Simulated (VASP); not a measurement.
Data:

```xyz
3
Lattice="0.0000 2.7103 2.7103 2.7103 0.0000 2.7103 2.7103 2.7103 0.0000" Properties=species:S:1:pos:R:3 pbc="T T T"
Ce     0.0000     0.0000     0.0000
O      1.3551     1.3551     1.3551
O      4.0654     4.0654     4.0654
```

Calculation: SCAN meta-GGA, VASP's PBE PAW potentials (set 64) (plane waves; VASP). Settings: 520 eV cut-off, 8×8×8 Γ-centred mesh, tetrahedra with Blöchl corrections, potentials Ce O.

Q: Tabulate the total density of states of the upper valence bands and the gap (states/eV per cell) against energy (eV; zero at the valence-band maximum or, without a gap, the Fermi level).

A: 
```
E (eV) | DOS (states/eV)
    -9.98 |  0.00
    -9.70 |  0.00
    -9.51 |  0.00
    -9.22 |  0.00
    -8.94 |  0.00
    -8.75 |  0.00
    -8.47 |  0.00
    -8.18 |  0.00
    -7.99 |  0.00
    -7.71 |  0.00
    -7.43 |  0.00
    -7.24 |  0.00
    -6.95 |  0.00
    -6.67 |  0.00
    -6.48 |  0.00
    -6.20 |  0.00
    -5.91 |  0.00
    -5.72 |  0.00
    -5.44 |  0.00
    -5.16 |  0.00
    -4.97 |  0.00
    -4.68 |  0.00
    -4.40 |  0.00
    -4.21 |  0.00
    -3.93 |  0.02
    -3.64 | # 0.90
    -3.45 | ## 1.41
    -3.17 | #### 2.48
    -2.89 | ####### 4.65
    -2.70 | ###### 3.92
    -2.41 | #### 2.40
    -2.22 | ##### 3.32
    -1.94 | ##### 3.26
    -1.66 | #### 2.50
    -1.47 | #### 2.65
    -1.18 | ###### 3.74
    -0.90 | ####### 4.93
    -0.71 | ###### 4.19
    -0.43 | ####### 4.38
    -0.14 | #### 2.78
     0.05 |  0.00
     0.33 |  0.00
     0.61 |  0.00
     0.80 |  0.00
     1.09 |  0.00
     1.37 |  0.00
     1.56 |  0.00
     1.84 |  0.00
     2.13 |  0.00
```
The empty Ce 4f bands begin at 2.24 eV. They are left out, since the run held only four empty bands and the 4f shell has seven.
Within 2 eV below the valence-band maximum the largest weight inside VASP's projection spheres is O p.

The compound is CeO2 in the fluorite structure. It was relaxed first. The run is not spin-polarised, so no magnetic state was tried.
